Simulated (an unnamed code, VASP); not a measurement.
## Cross-check of ZnSe between VASP and the unnamed code

Wanted: the spread between two codes on one cell, functional and k mesh. The cell is generated by rule, not measured, and may not be a known phase. The structure shown is the end of the unnamed-code relaxation below.

Calculated with the unnamed code; plane waves, with VASP 6.6.1 beside it; r2SCAN.

## Step 1: Starting point

The structure is tetragonal, space group I-4m2 (No. 119). Conventional cell: a = 4.031 Å, b = 4.031 Å, c = 5.622 Å, α = 90.00°, β = 90.00°, γ = 90.00°. Nearest to Zn lie 4 Se at 2.46 Å. Se has 4 Zn at 2.46 Å nearest. Farther neighbours and most contacts between anions are not listed.

## Step 2: unnamed code: relaxation, r2SCAN

The unnamed code runs on its default PAW (the set named soft_2) files.

This run makes the geometry at which the two programs are then compared.

input.yaml reads:

```yaml
crystal:
  lattice:
    - [4.031, 0.0, 0.0]
    - [0.0, 4.031, 0.0]
    - [0.0, 0.0, 5.7675135911]
  atoms:
    - { symbol: Zn, position: [0.0, 0.0, 0.0] }
    - { symbol: Se, position: [0.5, 0.0, 0.25] }
    - { symbol: Zn, position: [0.5, 0.5, 0.5] }
    - { symbol: Se, position: [0.0, 0.5, 0.75] }
kpoints:
  mp_grid: { grid: [6, 6, 4] }
scf:
  occupations: { method: fixed }
  max_iter: 120
hamiltonian:
  xc: r2scan
output: {}
relax:
  f_tol: 0.01
  max_steps: 40
  cell: { fix: [a, b, angles] }
```

Launch:

```bash
$ dft run input.yaml --threads 4 --pin off --max-ram 10240MiB --backend cpu --events-out ev --progress --plain --runs-dir out
```

Numbers of over 12 decimals in the logs are rounded to 6 here.

What it wrote:

```text
Engine: dft, aarch64-unknown-linux-gnu
Pseudopotentials: kind: paw
Pseudopotential: Zn, paw, valence charge 12, recommended cutoff 500 eV (meta_gga), Zn.paw
Pseudopotential: Se, paw, valence charge 16, recommended cutoff 500 eV (meta_gga), Se.paw
Functional definition: r2SCAN
  parameter k0 = 0.174
  parameter k1 = 0.065
  parameter a1 = 4.9479
  exchange = r2scan_x(k0 = k0, k1 = k1, a1 = a1)
  correlation = r2scan_c
Crystal: 4 atoms, lattice volume = 93.716 Å³
Basis set: ecut = 500 eV, 2421 PW (Γ), exchange–correlation on 120×120×180 points (64 copies of the dense FFT grid, shifted against one another)
Bands: 34, of which v1, the nominal top of the filled ones, is band 28 counted from 1 (27 counted from 0)
Symmetry: 16 space group operations
Space group: I-4m2 (ITA 119), of the structure as read, at distance tolerance 4.5e-5 Å
k-points: 30 of 144 (time reversal used)
Non-local potential: Zn, projectors of the file, l = 0: 2, l = 1: 2, l = 2: 3, l = 3: 1
Non-local potential: Se, projectors of the file, l = 0: 2, l = 1: 2, l = 2: 3, l = 3: 1
PAW form: soft (Blöchl's): semilocal exchange-correlation on the pseudo side does not see the compensation charge
PAW frozen core: Zn, regenerated for the run's functional (the file was generated under x = pbe(κ = 0.804, μ = 0.219515), c = pbe(β = 0.066725))
PAW frozen core: Se, regenerated for the run's functional (the file was generated under x = pbe(κ = 0.804, μ = 0.219515), c = pbe(β = 0.066725))
PAW one-centre angular grid: Zn, 590 points (default); XC on 261 of its mesh's 2673 points in the sphere
PAW one-centre angular grid: Se, 590 points (default); XC on 160 Gauss nodes
Initial density: superposition of atomic densities (neutral atoms: chi_scale 0, normalization atom), corrected by the library's trained network
Initial wavefunctions: pseudopotential atomic-orbital guess
Functional: x = r2scan, c = r2scan; τ floored in thin density (d = 2e-4 eV/Å³)
SCF iter   1: F=—  HF=-17610.986757 eV  |F-HF|=—  |Δ(HF+E_count)|=         —  Δρ=1.39e-2  dr2=8.38e-2  dr2_τ=1.03e-2  ethr=1.77e-3  ⟨swp⟩=4.8  Hψ=3779  notcnv=0  defer=106
preconditioner: auto → Resta (q_TF=auto, 2.504 Å⁻¹)  ε∞=4.8  [insulator: Δε(μ)=1.720 eV  Ē_g=11.805 eV  n_scr=28 (ndim 8)  ℏωp=23.0 eV  f_vac=0.126  ε∞_Penn≈4.8]
SCF iter   2: F=—  HF=-17610.979733 eV  |F-HF|=—  |Δ(HF+E_count)|=   7.02e-3  Δρ=1.97e-3  dr2=3.82e-3  dr2_τ=3.78e-4  ethr=1.50e-4  ⟨swp⟩=2.2  Hψ=1815  notcnv=0  defer=114
SCF iter   3: F=—  HF=-17610.977555 eV  |F-HF|=—  |Δ(HF+E_count)|=   2.18e-3  Δρ=2.98e-3  dr2=4.24e-3  dr2_τ=1.69e-5  ethr=6.82e-6  ⟨swp⟩=2.2  Hψ=1513  notcnv=0  defer=90
automatic band count: iteration 3 solves 33 bands in place of 34: the levels show a gap, and the empty bands left out lie too high to hold charge; the band table lists the bands solved (type scf.n_extra_bands for more)
SCF iter   4: F=—  HF=-17610.977302 eV  |F-HF|=—  |Δ(HF+E_count)|=   2.53e-4  Δρ=1.02e-3  dr2=6.27e-4  dr2_τ=5.24e-6  ethr=6.82e-6  ⟨swp⟩=3.0  Hψ=1724  notcnv=0  defer=90
SCF iter   5: F=—  HF=-17610.977211 eV  |F-HF|=—  |Δ(HF+E_count)|=   9.05e-5  Δρ=2.07e-4  dr2=4.21e-5  dr2_τ=8.02e-7  ethr=1.12e-6  ⟨swp⟩=2.0  Hψ=1837  notcnv=0  defer=90
SCF iter   6: F=—  HF=-17610.977233 eV  |F-HF|=—  |Δ(HF+E_count)|=   2.13e-5  Δρ=9.23e-5  dr2=7.24e-6  dr2_τ=4.98e-8  ethr=7.52e-8  ⟨swp⟩=2.0  Hψ=1165  notcnv=0  defer=27
SCF iter   7: F=—  HF=-17610.977234 eV  |F-HF|=—  |Δ(HF+E_count)|=   1.09e-6  Δρ=1.11e-5  dr2=1.49e-7  dr2_τ=4.93e-9  ethr=1.29e-8  ⟨swp⟩=2.0  Hψ=1503  notcnv=0  defer=27
SCF iter   8: F=-17610.977234 eV  HF=-17610.977234 eV  |F-HF|=8.65e-9  |Δ(HF+E_count)|=   6.94e-8  Δρ=5.80e-6  dr2=2.93e-8  dr2_τ=2.20e-10  ethr=1.79e-10  ⟨swp⟩=4.0  Hψ=3548  notcnv=0
SCF 1 converged in 8 iterations: F = -17610.977234 eV  dr2 = 2.93e-8
  greatest PAW one-centre occupation: 1.000 electrons in one spin orbital (limit 2), on the Se atom at site 3 (counted from 0), in its partial waves of l = 2
relax step   1: F+E_penalty+E_count = -17610.97723389 eV  Δ(F+E_penalty+E_count) = +0.000e0 eV  max|allowed force component| = 1.713e-17 eV/Å  Δτ_max = 0.0000 Å  P = -1.848 GPa  Ω = 93.716 Å³  fix = [a, b, alpha, beta, gamma]  reactions: a -1.686, b -1.686 GPa  (8 SCF iters, dr2 threshold 1.00e-7 eV, accepted)
[...]
relax step   2: F+E_penalty+E_count = -17610.99283891 eV  Δ(F+E_penalty+E_count) = -1.561e-2 eV  max|allowed force component| = 1.303e-16 eV/Å  Δτ_max = 0.0000 Å  P = -0.651 GPa  Ω = 91.862 Å³  energy of the carried Pulay correction = +2.781e-4 eV  fix = [a, b, alpha, beta, gamma]  reactions: a -0.744, b -0.744 GPa  (7 SCF iters, dr2 threshold 4.00e-7 eV, accepted)
[...]
relax step   3: F+E_penalty+E_count = -17610.99363013 eV  Δ(F+E_penalty+E_count) = -7.912e-4 eV  max|allowed force component| = 1.253e-16 eV/Å  Δτ_max = 0.0000 Å  P = -0.304 GPa  Ω = 91.356 Å³  energy of the carried Pulay correction = +3.550e-4 eV  fix = [a, b, alpha, beta, gamma]  reactions: a -0.463, b -0.463 GPa  (5 SCF iters, dr2 threshold 4.00e-7 eV, accepted)
[...]
relax step   4: F+E_penalty+E_count = -17610.99333871 eV  Δ(F+E_penalty+E_count) = +2.914e-4 eV  max|allowed force component| = 1.175e-16 eV/Å  Δτ_max = 0.0000 Å  P = -0.309 GPa  Ω = 91.356 Å³  fix = [a, b, alpha, beta, gamma]  reactions: a -0.466, b -0.466 GPa  stress off target by 6.03e-3 GPa on what of the cell is left free  SCF on the basis re-selected at this cell (its energy is not comparable with the rows above)  (7 SCF iters)
basis re-selected at this cell: Δ(F+E_penalty+E_count) = +2.914e-4 eV, ΔP = -0.005 GPa vs the last step (what re-selecting the basis moved, of the pressure what is left beyond the Pulay correction that the steps carried, after the strain that the cell walked since its last selection, with what the two solves' SCF thresholds leave and, on support functions, any second-order correction that the steps lacked; it is no m [...]
SCF converged after 7 iterations
Free energy (F): -17610.993339 eV
Harris-Foulkes:  -17610.993339 eV  (|F-HF|=0.00e0)
Internal energy: -17610.993339 eV  (E = F + TS)
E sigma→0 (E₀):  -17610.993339 eV
Fermi energy:    6.450433 eV
--- Per-component energies (eV) ---
  E_band       = -801.619269
  E_kinetic    = 498.887778
  E_local      = -8806.368526  (includes V_loc(G=0)·N_el)
  E_nonlocal   = 45.993588
  E_hartree    = 4085.276472
  E_xc         = -444.305570
  E_vxc        = -318.350999  (∫ρ·V_xc dr)
  E_paw        = -7551.096396  (= ΣΔE_a)
  E_vpaw       = -408.478408  (= ΣTr[D̂ρ^β])
  E_aug_tail   = -0.000501  (compensation charges beyond the density's cutoff)
  E_vtau       = 16.144848  (kinetic-family band-sum trace: ∫τ·v_τ [+ j·A + Jᵃ·Aᵃ] dr)
  E_ewald      = -5435.485407
  E_core_change = -3.894778  (= ΣΔE_core)
  E_smearing   = -0.000000  (= −TS)
  E_closure    = 0.000000  (closes the sum)
  Σ components = -17610.993339   (vs F -17610.993339, Δ=0.00e0)
--- Forces (eV/Å), atoms counted from 1 ---
  atom   1  Zn    -0.00000000    -0.00000000     0.00000000
  atom   2  Se     0.00000000     0.00000000    -0.00000000
  atom   3  Zn    -0.00000000     0.00000000    -0.00000000
  atom   4  Se     0.00000000     0.00000000    -0.00000000
  max |Σ_I F_I| component: 2.79e-16 eV/Å
--- Stress (GPa, compression-positive) ---
       -0.465889       0.000000       0.000000
        0.000000      -0.465889       0.000000
        0.000000      -0.000000       0.006032
  P = ⅓ Tr σ = -0.3086 GPa (-3.086 kbar)
--- Relaxed structure (3 steps of the walk, 3 accepted, 1 SCFs on fresh bases) ---
  F+E_penalty+E_count = -17610.99333871 eV   max|allowed force component| = 1.175e-16 eV/Å   (the final SCF, on the basis selected at the relaxed cell)
  cell:  # Å, volume = 91.3561 Å³
    - [4.031, 0.0, 0]
    - [0.0, 4.031, 0]
    - [0, 0, 5.622274]
  atoms:
    - { symbol: Zn, position: [0, 0, 0] }
    - { symbol: Se, position: [0.5, 0, 0.25] }
    - { symbol: Zn, position: [0.5, 0.5, 0.5] }
    - { symbol: Se, position: [0, 0.5, 0.750000] }
```

Wall time 15 s (4 threads of Arm Neoverse V2, shared host); peak memory 0.54 GiB.

Reading the cycles: dr2 is the Hartree energy of the density residual (eV), the measure of convergence; HF is the Harris–Foulkes estimate of the energy, which meets the free energy F at convergence.

## Step 3: VASP: single point, r2SCAN

The same cell, functional and mesh now go to VASP, with its own data sets.

Lines of VASP's logs that name or quote its potential files are left out.

INCAR reads:

```
SYSTEM = ZnSe
PREC = Accurate
ENCUT = 550
EDIFF = 1E-06
NELM = 120
ISMEAR = 0
SIGMA = 0.01
LREAL = .FALSE.
ALGO = Normal
METAGGA = R2SCAN
LASPH = .TRUE.
NBANDS = 24
LORBIT = 11
LWAVE = .FALSE.
LCHARG = .FALSE.
ISIF = 2
GGA_COMPAT = .FALSE.
EFERMI = MIDGAP
LMIXTAU = .TRUE.
KPAR = 2
```

POSCAR reads:

```
ZnSe
1.0
    4.0310000000      0.0000000000      0.0000000000
    0.0000000000      4.0310000000      0.0000000000
    0.0000000000      0.0000000000      5.6222740179
Zn Se
2 2
Direct
    0.0000000000      0.0000000000      0.0000000000
    0.5000000000      0.5000000000      0.5000000000
    0.5000000000      0.0000000000      0.2500000000
    0.0000000000      0.5000000000      0.7500000000
```

KPOINTS reads:

```
Automatic mesh
0
Gamma
6 6 4
0 0 0
```

Potentials, in the order of the species: Zn and Se (PBE family, release 64).

Launch:

```bash
$ mpirun -np 2 vasp_std
```

What it wrote:

```text
[banner, memory and clock lines left out]
running    2 mpi-ranks, on    1 nodes
 distrk:  each k-point on    1 cores,    2 groups
 distr:  one band on    1 cores,    1 groups

 POSCAR found type information on POSCAR ZnSe
 POSCAR found :  2 types and       4 ions
|                                                                             |
|               ----> ADVICE to this user running VASP <----                  |
|                                                                             |
|     You enforced a specific xc type in the INCAR file but a different       |
|     [... a line on the potential file left out ...]
|     I HOPE YOU KNOW WHAT YOU ARE DOING!                                     |
|                                                                             |

 LDA part: xc-table for (None), standard interpolation
 POSCAR, INCAR and KPOINTS ok, starting setup
 FFT: planning ... GRIDC
 FFT: planning ... GRID_SOFT
 FFT: planning ... GRID
 WAVECAR not read
 entering main loop
       N       E                     dE             d eps       ncg     rms          rms(c)
DAV:   1     0.192624007435E+03    0.19262E+03   -0.18093E+04  1440   0.182E+03
DAV:   2    -0.347158072405E+02   -0.22734E+03   -0.21948E+03  1512   0.364E+02
DAV:   3    -0.550596978685E+02   -0.20344E+02   -0.20251E+02  1768   0.110E+02
DAV:   4    -0.553775905453E+02   -0.31789E+00   -0.31778E+00  1640   0.142E+01
DAV:   5    -0.553795664339E+02   -0.19759E-02   -0.19758E-02  1744   0.103E+00    0.706E+00
DAV:   6    -0.515750809523E+02    0.38045E+01   -0.32811E+00  1728   0.425E+01    0.644E+00
DAV:   7    -0.494424573624E+02    0.21326E+01   -0.90717E-01  1464   0.116E+01    0.312E+00
DAV:   8    -0.496822035280E+02   -0.23975E+00   -0.70855E-01  1536   0.590E+00    0.832E-01
DAV:   9    -0.498106903084E+02   -0.12849E+00   -0.14963E-01  1464   0.324E+00    0.528E-01
DAV:  10    -0.497325342701E+02    0.78156E-01   -0.61945E-02  1456   0.234E+00    0.248E-01
DAV:  11    -0.498078193082E+02   -0.75285E-01   -0.51832E-02  1440   0.199E+00    0.913E-02
DAV:  12    -0.498135381892E+02   -0.57189E-02   -0.88224E-03  1608   0.706E-01    0.673E-02
DAV:  13    -0.498121586677E+02    0.13795E-02   -0.10214E-03  1792   0.353E-01    0.462E-02
DAV:  14    -0.498142434417E+02   -0.20848E-02   -0.29618E-03  1440   0.490E-01    0.447E-02
DAV:  15    -0.498147626158E+02   -0.51917E-03   -0.21161E-04  1624   0.154E-01    0.127E-02
DAV:  16    -0.498149807359E+02   -0.21812E-03   -0.17660E-04  1480   0.107E-01    0.397E-03
DAV:  17    -0.498149866088E+02   -0.58729E-05   -0.10976E-05  1592   0.397E-02    0.452E-03
DAV:  18    -0.498149873054E+02   -0.69664E-06   -0.12474E-06  1112   0.130E-02
   1 F= -.49814987E+02 E0= -.49814987E+02  d E =0.000000E+00
```

OUTCAR, selected parts (step 3):

```text
ion  position               nearest neighbor table
   1  0.000  0.000  0.000-   3 2.46   4 2.46   4 2.46   3 2.46
   2  0.500  0.500  0.500-   3 2.46   4 2.46   3 2.46   4 2.46
   3  0.500  0.000  0.250-   1 2.46   2 2.46   2 2.46   1 2.46
   4  0.000  0.500  0.750-   1 2.46   2 2.46   1 2.46   2 2.46

  LATTYP: Found a simple tetragonal cell.
 ALAT       =     4.0310000000
 C/A-ratio  =     1.3947591213

 Subroutine GETGRP returns: Found  8 space group operations
 (whereof  8 operations were pure point group operations)

The static configuration has the point symmetry D_2d.

 Found     30 irreducible k-points:

   k-points           NKPTS =     30   k-points in BZ     NKDIM =     30   number of bands    NBANDS=     24

   dimension x,y,z NGX =    32 NGY =   32 NGZ =   48
   dimension x,y,z NGXF=    64 NGYF=   64 NGZF=   96

   ENCUT  =  550.0 eV  40.42 Ry    6.36 a.u.   7.71  7.71 10.75*2*pi/ulx,y,z

   NELECT =      36.0000    total number of electrons

 k-points in reciprocal lattice and weights: Automatic mesh
   0.00000000  0.00000000  0.00000000       0.007
   0.16666667  0.00000000  0.00000000       0.028
   0.33333333  0.00000000  0.00000000       0.028
   0.50000000  0.00000000  0.00000000       0.014
   0.16666667  0.16666667  0.00000000       0.028
   0.33333333  0.16666667  0.00000000       0.056
   0.50000000  0.16666667  0.00000000       0.028
   0.33333333  0.33333333  0.00000000       0.028
   0.50000000  0.33333333  0.00000000       0.028
[...]
0.50000000  0.33333333  0.50000000       0.028
   0.50000000  0.50000000  0.50000000       0.007

 average (electrostatic) potential at core
       1 -42.6828       2 -42.6828       3 -60.4430       4 -60.4430

 E-fermi :   2.2094

 k-point     1 :       0.0000    0.0000    0.0000
  band No.  band energies     occupation
    ...
     14      -1.0006      2.00000
     15      -1.0006      2.00000
     16       1.2503      2.00000
     17       1.2503      2.00000
     18       1.3009      2.00000
     19       3.1179      0.00000
     20       4.5680      0.00000
     21       5.0493      0.00000
     22       7.5799      0.00000
     23       7.5877      0.00000
    ...

 k-point     2 :       0.1667    0.0000    0.0000
  band No.  band energies     occupation
    ...
     14      -1.5603      2.00000
     15      -0.8151      2.00000
     16      -0.0516      2.00000
     17       0.8819      2.00000
     18       1.1596      2.00000
     19       4.2205      0.00000
     20       4.9473      0.00000
     21       6.1278      0.00000
     22       7.3586      0.00000
     23       7.7780      0.00000
    ...

 k-point     3 :       0.3333    0.0000    0.0000
  band No.  band energies     occupation
    ...
     14      -1.8885      2.00000
     15      -1.6940      2.00000
     16      -0.3232      2.00000
     17      -0.1501      2.00000
     18       0.8479      2.00000
     19       5.3662      0.00000
     20       5.4739      0.00000
     21       7.5727      0.00000
     22       8.0379      0.00000
     23       8.2983      0.00000
    ...

  Total       -0.2132646     -0.2132646      0.0525889      0.0000000      0.0000000     -0.0000000
  in kB       -3.7401736     -3.7401736      0.9222893      0.0000000      0.0000000     -0.0000000
  external PRESSURE =      -2.1860193 kB  Pullay stress =       0.0000000 kB

  energy-cutoff  :      550.00
  volume of cell :       91.36
      direct lattice vectors                 reciprocal lattice vectors
     4.031000000  0.000000000  0.000000000     0.248077400  0.000000000  0.000000000
     0.000000000  4.031000000  0.000000000     0.000000000  0.248077400  0.000000000
     0.000000000  0.000000000  5.622274018     0.000000000  0.000000000  0.177863974

 POSITION                                       TOTAL-FORCE (eV/Angst)
 -----------------------------------------------------------------------------------
      0.00000      0.00000      0.00000        -0.000000      0.000000     -0.000000
      2.01550      2.01550      2.81114         0.000000     -0.000000      0.000000
      2.01550      0.00000      1.40557        -0.000000      0.000000     -0.000000
      0.00000      2.01550      4.21671        -0.000000      0.000000     -0.000000
 -----------------------------------------------------------------------------------
    total drift:                                0.000000      0.000000     -0.000000

  FREE ENERGIE OF THE ION-ELECTRON SYSTEM (eV)
  ---------------------------------------------------
  free  energy   TOTEN  =       -49.8149873054 eV

  energy  without entropy=      -49.8149873054  energy(sigma->0) =      -49.81498731

 total charge
# of ion       s       p       d       tot
------------------------------------------
    1        0.510   0.440   9.803  10.753
    2        0.510   0.440   9.803  10.753
    3        1.431   2.481   0.030   3.941
    4        1.431   2.481   0.030   3.941
--------------------------------------------------
tot          3.881   5.843  19.665  29.389

[... 3 further parts left out ...]
```

The run ends at a pressure of -0.22 GPa.

## Step 4: Comparison

Known differences besides the potentials themselves: VASP keeps PBE cores, the unnamed code makes them for the functional; fixed occupations in the unnamed code, narrow Gaussian smearing in VASP; the data sets hold 56 valence electrons in the unnamed code (on its default PAW (the set named soft_2) files) and 36 in VASP; the cutoff is 500 eV in the unnamed code and 550 eV in VASP; the unnamed code's pressure holds a Pulay correction, VASP's none. Total energies have different zeros and are not compared.

The two programs side by side:

```
              quantity  unnamed  VASP  difference
        pressure (GPa)   -0.31  -0.22       -0.09
gap on the k mesh (eV)   1.813  1.817      -0.004
```

A gap on the mesh is an upper bound, since the band edges may lie between its points.

## Step 5: Outcome

| Property | Result |
| --- | --- |
| difference in gap on the k mesh (single point, r2SCAN) | -0.0040 eV |

In words: The difference in gap on the k mesh is -0.0040 eV (single point, r2SCAN), within the 0.08 eV picked in this series as the mark of a large difference. The data sets hold unlike numbers of valence electrons (56 in the unnamed code and 36 in VASP), so part of the differences may come from the potentials. Such differences can come from data sets, numerical settings and the points named under the comparisons, not from the functional's error against experiment.

[Lines on the potential files, build, host, timing and source positions are cut from VASP's logs without a mark.]

[Logs are printed without paths, hosts, clocks, repeated set-up lines and the standing remarks that a program may print on its own settings, such as how far it seeks lower states.]

[Hosts, paths, dates, database ids (printed as entryN), source tags and the programs' standing remarks are cut or masked in the printed files.]

[VASP runs that did not converge can be left out without a line of their own.]
